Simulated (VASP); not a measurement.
```
CELL_PARAMETERS angstrom
     -3.26371     3.26371     2.62040
      3.26371    -3.26371     2.62040
      3.26371     3.26371    -2.62040
ATOMIC_POSITIONS crystal
  Zr 0.15799 0.65799 0.81598
  Zr 0.84201 0.34201 0.18402
  Zr 0.65799 0.84201 0.50000
  Zr 0.34201 0.15799 0.50000
  Si 0.75000 0.75000 0.00000
  Si 0.25000 0.25000 0.00000
```

Level of theory: LDA (Ceperley-Alder, Perdew-Zunger), VASP's LDA PAW potentials (set 64) (plane waves; VASP 6.6.1). Settings: 300 eV cut-off, 6×6×6 Γ-centred mesh, Gaussian smearing of 0.14 eV, potentials Zr_sv Si.

Question: Give the energies of bands 19 to 32 at the high-symmetry points, in eV from the Fermi level.

Answer: 
| band | Γ | X | M | Z | P | N |
|---|---|---|---|---|---|---|
| 19 | -3.66 | -4.81 | -4.82 | -4.03 | -3.52 | -3.21 |
| 20 | -2.80 | -4.37 | -4.06 | -4.03 | -3.52 | -3.21 |
| 21 | -2.80 | -2.25 | -4.06 | -3.45 | -2.15 | -2.63 |
| 22 | -2.72 | -2.04 | -2.08 | -1.94 | -2.15 | -2.63 |
| 23 | -1.21 | -1.89 | -2.08 | -1.94 | -1.24 | -1.06 |
| 24 | -1.21 | -1.83 | -1.46 | -1.60 | -1.24 | -1.06 |
| 25 | -1.13 | -1.29 | -0.88 | -0.85 | -0.72 | -0.74 |
| 26 | -1.13 | -1.08 | -0.47 | -0.35 | -0.72 | -0.74 |
| 27 | -1.00 | -0.48 | 0.23 | -0.19 | -0.63 | -0.58 |
| 28 | -0.49 | -0.12 | 0.23 | 0.40 | -0.63 | -0.58 |
| 29 | 1.57 | 1.04 | 0.28 | 0.40 | 0.23 | 0.38 |
| 30 | 1.69 | 1.16 | 0.28 | 0.59 | 0.23 | 0.38 |
| 31 | 1.81 | 1.35 | 1.09 | 1.17 | 2.03 | 1.68 |
| 32 | 2.18 | 1.93 | 1.22 | 1.25 | 2.03 | 1.68 |

It has no gap at this level: it comes out as a metal or semimetal.

The structure comes from a computed database's Zr2Si entry (I4/mcm); how it stands against other phases isn't given here. The cell was not relaxed at this level.
